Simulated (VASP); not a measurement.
Method: LDA (Ceperley-Alder, Perdew-Zunger), VASP's LDA PAW potentials (set 64) (plane waves; VASP).

The input files of a VASP run:

KPOINTS:
```
K-points
0
gamma
  5 5 5
0 0 0
```

INCAR:
```
! general
SYSTEM  = NaSbF6
PREC    = Accurate
ENCUT   = 400
LREAL   = .FALSE.
LASPH   = .TRUE.

! electronic loop
EDIFF   = 1E-6
NELM    = 100
ALGO    = Normal
LMAXMIX = 4

! smearing
ISMEAR  = -1
SIGMA   = 0.01

! ions
ISIF    = 2

! output
LWAVE   = .FALSE.
LCHARG  = .FALSE.
```

**POSCAR**
```
NaSbF6
4.107730
  0.0000000000   1.0000000000   1.0000000000
  1.0000000000   0.0000000000   1.0000000000
  1.0000000000   1.0000000000   0.0000000000
Na Sb F
1 1 6
Cart
  1.0099530000   0.9884510000   1.0015900000
 -0.0029680000  -0.0112590000   0.0047990000
  1.0145260000   0.9849220000   1.5510000000
  0.9958900000   1.0029800000   0.4432400000
  1.5502530000   0.9912430000   0.9948140000
  0.4566940000   1.0134170000   0.9921890000
  0.9901830000   1.5705380000   1.0076830000
  0.9854700000   0.4597070000   1.0046850000
```

POTCAR, in this order: Na_pv Sb F (LDA.64 set). Program: vasp_std.

What VASP printed:

File OUTCAR:
```
 ion  position               nearest neighbor table
   1  0.490  0.512  0.498-   8 2.17   5 2.22   3 2.26   6 2.28   4 2.30
   2  0.998  0.007  0.990-   7 1.72   4 1.80   5 1.84   3 1.87   6 1.89   8 1.94
   3  0.761  0.790  0.224-   2 1.87   1 2.26
   4  0.225  0.218  0.778-   2 1.80   1 2.30
   5  0.218  0.777  0.773-   2 1.84   1 2.22
   6  0.774  0.218  0.239-   2 1.89   1 2.28
   7  0.794  0.214  0.777-   2 1.72
   8  0.239  0.765  0.220-   2 1.94   1 2.17
  LATTYP: Found a face centered cubic cell.
 ALAT       =     8.2154600000
 Subroutine PRICEL returns:
 Original cell was already a primitive cell.
 Subroutine GETGRP returns: Found  1 space group operations
The static configuration has the point symmetry C_1 .
The dynamic configuration has the point symmetry C_1 .
 Subroutine INISYM returns: Found  1 space group operations
 Subroutine IBZKPT returns following result:
 Found     63 irreducible k-points:

 Following reciprocal coordinates:
            Coordinates               Weight
  0.000000  0.000000  0.000000      1.000000
  0.200000  0.000000  0.000000      2.000000
  0.000000  0.200000  0.000000      2.000000
...
```

OSZICAR:
```
       N       E                     dE             d eps       ncg     rms          rms(c)
DAV:   1     0.534470824219E+03    0.53447E+03   -0.25013E+04  4040   0.135E+03
DAV:   2     0.146096819166E+01   -0.53301E+03   -0.52300E+03  5144   0.397E+02
DAV:   3    -0.431974003463E+02   -0.44658E+02   -0.44548E+02  4800   0.135E+02
DAV:   4    -0.439401789047E+02   -0.74278E+00   -0.74216E+00  4808   0.204E+01
DAV:   5    -0.439587233513E+02   -0.18544E-01   -0.18542E-01  4944   0.296E+00    0.175E+01
DAV:   6    -0.396691093006E+02    0.42896E+01   -0.16552E+01  5376   0.238E+01    0.995E+00
DAV:   7    -0.395138593305E+02    0.15525E+00   -0.71027E-01  5488   0.489E+00    0.312E+00
DAV:   8    -0.394528965255E+02    0.60963E-01   -0.46534E-02  5200   0.176E+00    0.106E+00
DAV:   9    -0.394450241636E+02    0.78724E-02   -0.12639E-02  5528   0.978E-01    0.215E-01
DAV:  10    -0.394455310848E+02   -0.50692E-03   -0.25261E-03  4992   0.368E-01    0.178E-01
DAV:  11    -0.394456870712E+02   -0.15599E-03   -0.21180E-04  5320   0.134E-01    0.821E-02
DAV:  12    -0.394457680464E+02   -0.80975E-04   -0.53131E-05  4432   0.593E-02    0.104E-02
DAV:  13    -0.394457808006E+02   -0.12754E-04   -0.21861E-05  5144   0.471E-02    0.100E-02
DAV:  14    -0.394457805258E+02    0.27471E-06   -0.28448E-06  3720   0.189E-02
   1 F= -.39445781E+02 E0= -.39445781E+02  d E =-.251308E-15
```

File OUTCAR:
```
------------------------ aborting loop because EDIFF is reached ----------------------------------------
  FORCE on cell =-STRESS in cart. coord.  units (eV):
  Direction    XX          YY          ZZ          XY          YZ          ZX
  --------------------------------------------------------------------------------------
  Total       -3.4638522      3.8786211     -0.2469616     -0.0591613     -0.0886588      0.3238125
  in kB      -40.0344873     44.8283001     -2.8543311     -0.6837741     -1.0246995      3.7425574
  external PRESSURE =       0.6464939 kB  Pullay stress =       0.0000000 kB
  volume of cell :      138.62
      direct lattice vectors                 reciprocal lattice vectors
     0.000000000  4.107730000  4.107730000    -0.121721730  0.121721730  0.121721730
     4.107730000  0.000000000  4.107730000     0.121721730 -0.121721730  0.121721730
     4.107730000  4.107730000  0.000000000     0.121721730  0.121721730 -0.121721730
 POSITION                                       TOTAL-FORCE (eV/Angst)
 -----------------------------------------------------------------------------------
      4.14861      4.06029      4.11426        -0.124289      0.095603      0.013982
      4.09554      8.16921      4.12744         1.586641      7.557814     -2.149166
      4.16740      4.04579      6.37109        -0.103504      0.117939     -1.127587
      4.09085      4.11997      1.82071         0.071679      0.080090      3.168652
      6.36802      4.07176      4.08643        -1.985485      0.108815     -0.080133
      1.87598      4.16284      4.07564         0.433313     -0.070998      0.173438
      4.06740      6.45135      4.13929         0.100972     -7.351371      0.100182
      4.04804      1.88835      4.12697         0.020673     -0.537892     -0.099368
 -----------------------------------------------------------------------------------
    total drift:                               -0.000062      0.000448     -0.000053
  FREE ENERGIE OF THE ION-ELECTRON SYSTEM (eV)
  ---------------------------------------------------
  free  energy   TOTEN  =       -39.4457805258 eV

  energy  without entropy=      -39.4457805258  energy(sigma->0) =      -39.44578053
```
(Selected blocks of OUTCAR.)

**OUTCAR**
```
 val. band max:       -3.8448487300   @ k =   0.0000   0.0000   0.0000

 cond. band min:       1.8188413632   @ k =   0.0000   0.0000   0.0000


 Fermi energy:        -3.5215561924

 k-point     1 :       0.0000    0.0000    0.0000
  band No.  band energies     occupation
      1     -25.7242      2.00000
      2     -24.3745      2.00000
      3     -24.1060      2.00000
      4     -23.9242      2.00000
      5     -23.1494      2.00000
      6     -23.0199      2.00000
      7     -22.0135      2.00000
      8     -21.9954      2.00000
      9     -21.9790      2.00000
     10     -11.0151      2.00000
     11      -7.9450      2.00000
     12      -7.9009      2.00000
     13      -7.8429      2.00000
     14      -6.1879      2.00000
     15      -6.1085      2.00000
     16      -5.9037      2.00000
     17      -5.3330      2.00000
     18      -5.2141      2.00000
     19      -5.0082      2.00000
     20      -4.9319      2.00000
     21      -4.8520      2.00000
     22      -4.7947      2.00000
     23      -4.7023      2.00000
     24      -4.6390      2.00000
     25      -3.9406      2.00000
     26      -3.9130      2.00000
     27      -3.8448      2.00000
     28       1.8188      0.00000
     29       5.7931      0.00000
     30       7.4219      0.00000
     31       7.8201      0.00000
     32       7.9388      0.00000

 k-point     2 :       0.2000    0.0000    0.0000
  band No.  band energies     occupation
      1     -25.7165      2.00000
      2     -24.3759      2.00000
      3     -24.0907      2.00000
      4     -23.9099      2.00000
      5     -23.1819      2.00000
      6     -23.0483      2.00000
      7     -22.0173      2.00000
      8     -21.9828      2.00000
      9     -21.9633      2.00000
     10     -10.9346      2.00000
     11      -7.9942      2.00000
     12      -7.8414      2.00000
     13      -7.8047      2.00000
     14      -6.1532      2.00000
     15      -6.0743      2.00000
     16      -5.8539      2.00000
...
```

At this cut-off the stress carries a Pulay error, which pulls relaxed volumes low. Unless said otherwise, spin-orbit coupling is left out, though it shifts the bands of the heavy elements here.

The structure comes from a computed database's NaSbF6 entry (Fm-3m); how it stands against other phases isn't given here. The cell was not relaxed at this level, atoms are displaced from their ideal sites.
